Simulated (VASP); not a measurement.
Here is the system:

```yaml
crystal:
  lattice:
    - [1.51551, -2.62494, 0.00000]
    - [1.51551, 2.62494, 0.00000]
    - [0.00000, 0.00000, 3.22816]
  atoms:
    - { symbol: Ti, position: [0.00000, 0.00000, 0.00000] }
    - { symbol: B, position: [0.33333, 0.66667, 0.50000] }
    - { symbol: B, position: [0.66667, 0.33333, 0.53098] }
```

All values below come from PBE GGA, VASP's PBE PAW potentials (set 64) (plane waves; VASP). Numerical set-up: 600 eV cut-off, 10×10×10 Γ-centred mesh, first-order Methfessel-Paxton smearing of 0.10 eV, potentials Ti_sv B.

Q: What does the run give for the energy per atom (σ→0), largest force, band gap (on the k-mesh) with the smallest direct gap where there is one?

A: 
```
Property                                                    Result
------------------------  ----------------------------------------
band gap (on the k-mesh)  none (metal, semimetal or under 0.01 eV)
energy per atom (σ→0)                               -8127 meV/atom
largest force                                      0.01844 Ha/bohr
```

The compound is TiB2 in the AlB2 type structure. This cell was strained or had an atom moved on purpose.
